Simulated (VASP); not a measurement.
A convergence study with VASP on PbI2 (space group no. 164 when undisturbed): a few settings are varied, all else stays as given below, so the limit is that of these other settings. One atom is moved off its site, so that forces are finite.

```yaml
crystal:
  lattice:
    - [2.29140, -3.96882, 0.00000]
    - [2.29140, 3.96882, 0.00000]
    - [0.00000, 0.00000, 7.01490]
  atoms:
    - { symbol: Pb, position: [0.00000, 0.00000, 0.00713] }
    - { symbol: I, position: [0.33333, 0.66667, 0.26800] }
    - { symbol: I, position: [0.66667, 0.33333, 0.73200] }
```

The numbers are results of PBE GGA, VASP's PBE PAW potentials (set 64) (plane waves; VASP 6.6.1), not measurements. The last row used: 300 eV cut-off, 6×6×4 Γ-centred mesh, Fermi-Dirac smearing of 0.020 eV, potentials Pb_d I.

Unless said otherwise, spin-orbit coupling is left out, though it shifts the bands of the heavy elements here. Gaps are read on the run's mesh, which can miss a band edge. E is the energy extrapolated to zero smearing (the mean of the free energy and the energy without the entropy term), not the free energy.

| setting | E (eV/atom) | pressure (GPa) | largest force (eV/Å) | gap on the mesh (eV) | irreducible k-points |
|---|---|---|---|---|---|
| SIGMA = 1.0 | -2.5914 | 3.14 | 0.585 | 2.401 | 24 |
| SIGMA = 0.5 | -2.8076 | 1.14 | 0.232 | 2.247 | 24 |
| SIGMA = 0.2 | -2.8550 | 0.90 | 0.256 | 2.218 | 24 |
| SIGMA = 0.1 | -2.8553 | 0.89 | 0.256 | 2.218 | 24 |
| SIGMA = 0.02 | -2.8553 | 0.89 | 0.256 | 2.218 | 24 |

VASP warned of too few bands at SIGMA = 1.0.

Left out are rungs that failed or repeat a setting and relaxations that didn't move; long series are thinned to 24 rows.

The structure is a typed PbI2 crystal (space group no. 164). The cell was not relaxed at this level, it is distorted from the ideal structure.
